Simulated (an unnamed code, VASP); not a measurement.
# MoSe2: VASP beside the unnamed code

One calculation is typed for both programs; each brings its own data sets. How far apart do they land? The cell is generated by rule, not measured, and may not be a known phase. Of the first pair: The structure shown is the start of the unnamed-code relaxation below; VASP solves that cell, so the two are compared at the walk's first step.

Method: plane waves, with VASP 6.6.1 beside it; PBE with D3(BJ), in the unnamed code.

**1. The structure**

Symmetry: R3m, No. 160, trigonal system. The conventional cell has a = 3.300 Å, b = 3.300 Å, c = 19.400 Å, α = 90.00°, β = 90.00°, γ = 120.00°. Nearest to Se lie 3 Mo at 2.53 Å. Se has 3 Mo at 2.53 Å nearest. Nearest to Mo lie 6 Se at 2.53 Å. Farther neighbours and most contacts between anions are not listed.

**2. The unnamed code: relaxation, PBE with D3(BJ)**

The unnamed code runs on its default PAW (the set named soft_2) files.

The two programs are compared at the cell with which this relaxation starts, whose forces are those of its first step.

input.yaml

```yaml
crystal:
  lattice:
    - [3.3, 0.0, 0.0]
    - [-1.65, 2.8578838325, 0.0]
    - [0.0, 0.0, 19.4]
  atoms:
    - { symbol: Se, position: [0.3333333333, 0.6666666667, 0.0] }
    - { symbol: Mo, position: [0.0, 0.0, 0.0860824742] }
    - { symbol: Se, position: [0.3333333333, 0.6666666667, 0.1721649485] }
    - { symbol: Se, position: [0.0, 0.0, 0.3333333333] }
    - { symbol: Mo, position: [0.6666666667, 0.3333333333, 0.4194158076] }
    - { symbol: Se, position: [0.0, 0.0, 0.5054982818] }
    - { symbol: Se, position: [0.6666666667, 0.3333333333, 0.6666666667] }
    - { symbol: Mo, position: [0.3333333333, 0.6666666667, 0.7527491409] }
    - { symbol: Se, position: [0.6666666667, 0.3333333333, 0.8388316151] }
kpoints:
  mp_grid: { grid: [8, 8, 2] }
scf:
  occupations: { method: fixed }
  max_iter: 120
hamiltonian:
  xc: pbe
  dispersion: d3bj
output: {}
relax:
  f_tol: 0.01
  max_steps: 40
  cell: { fix: [a, b, angles] }
```

On the command line:

```bash
$ dft run input.yaml --threads 4 --pin off --max-ram 10240MiB --backend cpu --events-out ev --progress --plain --runs-dir out
```

Numbers of over 12 decimals in the logs are rounded to 6 here.

Output:

```text
Engine: dft, x86_64-unknown-linux-gnu
Pseudopotentials: kind: paw
Pseudopotential: Se, paw, valence charge 16, recommended cutoff 420 eV (normal), Se.paw
Pseudopotential: Mo, paw, valence charge 14, recommended cutoff 420 eV (normal), Mo.paw
Functional definition: PBE
  parameter kappa = 0.804
  parameter beta = 0.066725
  exchange = pbe_x(kappa = kappa, mu = beta*pi^2/3)
  correlation = pbe_c(beta = beta)
Crystal: 9 atoms, lattice volume = 182.962 Å³
Basis set: ecut = 420 eV, 3653 PW (Γ), exchange–correlation on 48×48×270 points (8 copies of the dense FFT grid, shifted against one another)
Bands: 83, of which v1, the nominal top of the filled ones, is band 69 counted from 1 (68 counted from 0)
Symmetry: 18 space group operations
Space group: R3m (ITA 160), of the structure as read, at distance tolerance 5.7e-5 Å
k-points: 20 of 128 (time reversal used)
Non-local potential: Se, projectors of the file, l = 0: 2, l = 1: 2, l = 2: 3, l = 3: 1
Non-local potential: Mo, projectors of the file, l = 0: 3, l = 1: 2, l = 2: 2, l = 3: 1
PAW form: soft (Blöchl's): semilocal exchange-correlation on the pseudo side does not see the compensation charge
PAW one-centre angular grid: Se, 590 points (default); XC on 64 Gauss nodes
PAW one-centre angular grid: Mo, 590 points (default); XC on 64 Gauss nodes
Initial density: superposition of atomic densities (neutral atoms: chi_scale 0, normalization atom), corrected by the library's trained network
Initial wavefunctions: pseudopotential atomic-orbital guess
Functional: x = pbe(κ = 0.804, μ = 0.219515), c = pbe(β = 0.066725)
SCF iter   1: F=—  HF=-47692.711811 eV  |F-HF|=—  |Δ(HF+E_count)|=         —  Δρ=4.88e-3  dr2=1.84e-2  ethr=1.77e-3  ⟨swp⟩=4.8  Hψ=4763  notcnv=0  defer=195
preconditioner: auto → Resta (q_TF=auto, 2.603 Å⁻¹)  ε∞=6.9  [insulator: Δε(μ)=0.941 eV  Ē_g=8.309 eV  n_scr=70 (ndim 8)  ℏωp=20.2 eV  f_vac=0.041  ε∞_Penn≈6.9]
SCF iter   2: F=—  HF=-47692.724797 eV  |F-HF|=—  |Δ(HF+E_count)|=   1.30e-2  Δρ=2.80e-3  dr2=4.54e-3  ethr=1.34e-5  ⟨swp⟩=2.0  Hψ=2435  notcnv=0  defer=232
SCF iter   3: F=—  HF=-47692.729332 eV  |F-HF|=—  |Δ(HF+E_count)|=   4.54e-3  Δρ=1.40e-3  dr2=1.54e-3  ethr=3.29e-6  ⟨swp⟩=2.0  Hψ=2080  notcnv=0  defer=234
SCF iter   4: F=—  HF=-47692.730849 eV  |F-HF|=—  |Δ(HF+E_count)|=   1.52e-3  Δρ=9.78e-5  dr2=1.39e-5  ethr=1.11e-6  ⟨swp⟩=2.0  Hψ=2084  notcnv=0  defer=234
SCF iter   5: F=—  HF=-47692.730728 eV  |F-HF|=—  |Δ(HF+E_count)|=   1.20e-4  Δρ=4.05e-5  dr2=3.48e-6  ethr=1.01e-8  ⟨swp⟩=2.0  Hψ=2872  notcnv=0  defer=114
SCF iter   6: F=—  HF=-47692.730732 eV  |F-HF|=—  |Δ(HF+E_count)|=   3.07e-6  Δρ=1.41e-5  dr2=5.81e-7  ethr=2.52e-9  ⟨swp⟩=2.0  Hψ=2866  notcnv=0  defer=114
SCF iter   7: F=-47692.730732 eV  HF=-47692.730732 eV  |F-HF|=4.59e-8  |Δ(HF+E_count)|=   7.45e-7  Δρ=5.07e-6  dr2=8.52e-8  ethr=7.25e-11  ⟨swp⟩=4.0  Hψ=5783  notcnv=0
SCF 1 converged in 7 iterations: F = -47692.730732 eV  dr2 = 8.52e-8
  greatest PAW one-centre occupation: 1.000 electrons in one spin orbital (limit 2), on the Se atom at site 8 (counted from 0), in its partial waves of l = 2
relax step   1: F+E_penalty+E_count = -47692.73073235 eV  Δ(F+E_penalty+E_count) = +0.000e0 eV  max|allowed force component| = 3.263e-2 eV/Å  Δτ_max = 0.0000 Å  P = -1.455 GPa  Ω = 182.962 Å³  fix = [a, b, alpha, beta, gamma]  reactions: a -1.521, b -1.521 GPa  (7 SCF iters, dr2 threshold 1.00e-7 eV, accepted)
[...]
relax step   3: F+E_penalty+E_count = -47692.74518768 eV  Δ(F+E_penalty+E_count) = -3.505e-3 eV  max|allowed force component| = 1.495e-1 eV/Å  Δτ_max = 0.0362 Å  P = -0.241 GPa  Ω = 179.024 Å³  energy of the carried Pulay correction = +5.341e-4 eV  fix = [a, b, alpha, beta, gamma]  reactions: a -0.806, b -0.806 GPa  (7 SCF iters, dr2 threshold 8.68e-7 eV, accepted)
[...]
relax step   4: F+E_penalty+E_count = -47692.74853185 eV  Δ(F+E_penalty+E_count) = -3.344e-3 eV  max|allowed force component| = 9.458e-3 eV/Å  Δτ_max = 0.0119 Å  P = -0.817 GPa  Ω = 178.639 Å³  energy of the carried Pulay correction = +5.869e-4 eV  fix = [a, b, alpha, beta, gamma]  reactions: a -1.171, b -1.171 GPa  (5 SCF iters, dr2 threshold 9.00e-7 eV, accepted)
[...]
relax step   5: F+E_penalty+E_count = -47692.74857682 eV  Δ(F+E_penalty+E_count) = -4.498e-5 eV  max|allowed force component| = 2.534e-4 eV/Å  Δτ_max = 0.0005 Å  P = -0.757 GPa  Ω = 178.522 Å³  energy of the carried Pulay correction = +6.029e-4 eV  fix = [a, b, alpha, beta, gamma]  reactions: a -1.135, b -1.135 GPa  (5 SCF iters, dr2 threshold 2.89e-8 eV, accepted)
[...]
relax step   6: F+E_penalty+E_count = -47692.74793125 eV  Δ(F+E_penalty+E_count) = +6.456e-4 eV  max|allowed force component| = 3.004e-4 eV/Å  Δτ_max = 0.0000 Å  P = -0.756 GPa  Ω = 178.522 Å³  fix = [a, b, alpha, beta, gamma]  reactions: a -1.134, b -1.134 GPa  stress off target by 4.10e-4 GPa on what of the cell is left free  SCF on the basis re-selected at this cell (its energy is not comparable with the rows above)  (7 SCF iters)
basis re-selected at this cell: Δ(F+E_penalty+E_count) = +6.456e-4 eV, ΔP = +0.001 GPa vs the last step (what re-selecting the basis moved, of the pressure what is left beyond the Pulay correction that the steps carried, after the strain that the cell walked since its last selection, with what the two solves' SCF thresholds leave and, on support functions, any second-order correction that the steps lacked; it is no measure of the basis error at this ecutwfc). The dense FFT grid was sized anew with the basis: this SCF ran on 24×24×128 points, the steps before it on 24×24×135, so part of this shift can come from that change (see relax.cell in the input reference). [rest of the remark cut]
SCF converged after 7 iterations
Free energy (F): -47692.747931 eV
Harris-Foulkes:  -47692.747931 eV  (|F-HF|=0.00e0)
Internal energy: -47692.747931 eV  (E = F + TS)
E sigma→0 (E₀):  -47692.747931 eV
Fermi energy:    12.861832 eV
--- Per-component energies (eV) ---
  E_band       = -2400.149757
  E_kinetic    = 2039.736047
  E_local      = -17139.736663  (includes V_loc(G=0)·N_el)
  E_nonlocal   = -3143.493149
  E_hartree    = 8122.029504
  E_xc         = -1179.339265
  E_vxc        = -1281.146415  (∫ρ·V_xc dr)
  E_paw        = -21072.491268  (= ΣΔE_a)
  E_vpaw       = 880.434998  (= ΣTr[D̂ρ^β])
  E_aug_tail   = -0.003395  (compensation charges beyond the density's cutoff)
  E_ewald      = -15315.157036
  E_disp       = -4.292705  (pairwise vdW)
  E_smearing   = -0.000000  (= −TS)
  E_closure    = -0.000000  (closes the sum)
  Σ components = -47692.747931   (vs F -47692.747931, Δ=0.00e0)
--- Forces (eV/Å), atoms counted from 1 ---
  atom   1  Se     0.00000000    -0.00000000    -0.00020783
  atom   2  Mo     0.00000000     0.00000000    -0.00009269
  atom   3  Se    -0.00000000    -0.00000000     0.00030037
  atom   4  Se    -0.00000000    -0.00000000    -0.00020783
  atom   5  Mo     0.00000000    -0.00000000    -0.00009269
  atom   6  Se     0.00000000    -0.00000000     0.00030037
  atom   7  Se    -0.00000000    -0.00000000    -0.00020783
  atom   8  Mo     0.00000000     0.00000000    -0.00009269
  atom   9  Se     0.00000000    -0.00000000     0.00030037
  max |Σ_I F_I| component: 4.33e-7 eV/Å
--- Stress (GPa, compression-positive) ---
       -1.134421      -0.000000       0.000000
       -0.000000      -1.134421       0.000000
        0.000000       0.000000       0.000410
  P = ⅓ Tr σ = -0.7561 GPa (-7.561 kbar)
--- Relaxed structure (5 steps of the walk, 5 accepted, 1 SCFs on fresh bases) ---
  F+E_penalty+E_count = -47692.74793125 eV   max|allowed force component| = 3.004e-4 eV/Å   (the final SCF, on the basis selected at the relaxed cell)
  cell:  # Å, volume = 178.5222 Å³
    - [3.300000, 0, 0]
    - [-1.650000, 2.857884, 0]
    - [0, 0, 18.929268]
  atoms:
    - { symbol: Se, position: [0.333333, 0.666667, -0.00183813] }
    - { symbol: Mo, position: [0, 0, 0.086043] }
    - { symbol: Se, position: [0.333333, 0.666667, 0.174043] }
    - { symbol: Se, position: [0, 0, 0.331495] }
    - { symbol: Mo, position: [0.666667, 0.333333, 0.419376] }
    - { symbol: Se, position: [0, 0, 0.507376] }
    - { symbol: Se, position: [0.666667, 0.333333, 0.664829] }
    - { symbol: Mo, position: [0.333333, 0.666667, 0.752709] }
    - { symbol: Se, position: [0.666667, 0.333333, 0.840709] }
```

It took 29 s on 4 threads of AMD EPYC 7R43 (Zen 3), shared host; peak memory 0.76 GiB.

**3. VASP: single point, PBE with D3(BJ), start cell, pair 1**

The same cell, functional and mesh now go to VASP, with its own data sets.

Lines of VASP's logs that name or quote its potential files are left out.

INCAR

```
SYSTEM = MoSe2
PREC = Accurate
ENCUT = 400
EDIFF = 1E-06
NELM = 120
ISMEAR = 0
SIGMA = 0.01
LREAL = .FALSE.
ALGO = Normal
GGA = PE
IVDW = 12
NBANDS = 48
LASPH = .TRUE.
LORBIT = 11
LWAVE = .FALSE.
LCHARG = .FALSE.
ISIF = 2
GGA_COMPAT = .FALSE.
EFERMI = MIDGAP
KPAR = 2
```

POSCAR

```
MoSe2
1.0
    3.3000000000      0.0000000000      0.0000000000
   -1.6500000000      2.8578840000      0.0000000000
    0.0000000000      0.0000000000     19.4000000000
Se Mo
6 3
Direct
    0.3333333333      0.6666666667      0.0000000000
    0.3333333333      0.6666666667      0.1721649485
    0.0000000000      0.0000000000      0.3333333505
    0.0000000000      0.0000000000      0.5054982990
    0.6666666667      0.3333333333      0.6666666495
    0.6666666667      0.3333333333      0.8388315979
    0.0000000000      0.0000000000      0.0860824742
    0.6666666667      0.3333333333      0.4194158247
    0.3333333333      0.6666666667      0.7527491237
```

KPOINTS

```
Automatic mesh
0
Gamma
8 8 2
0 0 0
```

The projector-augmented-wave data sets are Se and Mo_sv (PBE family, release 64).

On the command line:

```bash
$ mpirun -np 2 vasp_std
```

Output:

```text
[banner, memory and clock lines left out]
running    2 mpi-ranks, on    1 nodes
 distrk:  each k-point on    1 cores,    2 groups
 distr:  one band on    1 cores,    1 groups

 POSCAR found type information on POSCAR SeMo
 POSCAR found :  2 types and       9 ions
 LDA part: xc-table for (Slater+PW92), standard interpolation
 POSCAR, INCAR and KPOINTS ok, starting setup
 FFT: planning ... GRIDC
 FFT: planning ... GRID_SOFT
 FFT: planning ... GRID
 WAVECAR not read
 entering main loop
       N       E                     dE             d eps       ncg     rms          rms(c)
DAV:   1     0.583917843166E+03    0.58392E+03   -0.37822E+04  2232   0.124E+03
DAV:   2    -0.265511802595E+02   -0.61047E+03   -0.58789E+03  2384   0.339E+02
DAV:   3    -0.618906750654E+02   -0.35339E+02   -0.34754E+02  2368   0.703E+01
DAV:   4    -0.627641327505E+02   -0.87346E+00   -0.86783E+00  2376   0.105E+01
DAV:   5    -0.627827824436E+02   -0.18650E-01   -0.18635E-01  2376   0.142E+00    0.301E+01
DAV:   6    -0.609554531638E+02    0.18273E+01   -0.20939E+01  2088   0.202E+01    0.929E+00
DAV:   7    -0.604703206531E+02    0.48513E+00   -0.12846E+01  2096   0.150E+01    0.822E+00
DAV:   8    -0.598038763319E+02    0.66644E+00   -0.23172E+00  2208   0.675E+00    0.214E+00
DAV:   9    -0.598171903721E+02   -0.13314E-01   -0.27297E-01  2456   0.199E+00    0.128E+00
DAV:  10    -0.598064128757E+02    0.10777E-01   -0.50435E-02  2312   0.110E+00    0.206E-01
DAV:  11    -0.598070366751E+02   -0.62380E-03   -0.26967E-03  2360   0.228E-01    0.901E-02
DAV:  12    -0.598069841720E+02    0.52503E-04   -0.28875E-04  2328   0.847E-02    0.277E-02
DAV:  13    -0.598070078727E+02   -0.23701E-04   -0.12533E-04  2464   0.487E-02    0.148E-02
DAV:  14    -0.598070076573E+02    0.21544E-06   -0.10846E-05  2280   0.150E-02    0.383E-03
DAV:  15    -0.598070083862E+02   -0.72891E-06   -0.23715E-06  1888   0.579E-03
   1 F= -.63992131E+02 E0= -.63992131E+02  d E =0.000000E+00
```

(Part 1 of 2 ends here.)

[Lines on the potential files, build, host, timing and source positions are cut from VASP's logs without a mark.]

[Logs are printed without paths, hosts, clocks, repeated set-up lines and the standing remarks that a program may print on its own settings, such as how far it seeks lower states.]

[Hosts, paths, dates, database ids (printed as entryN), source tags and the programs' standing remarks are cut or masked in the printed files.]

[VASP runs that did not converge can be left out without a line of their own.]
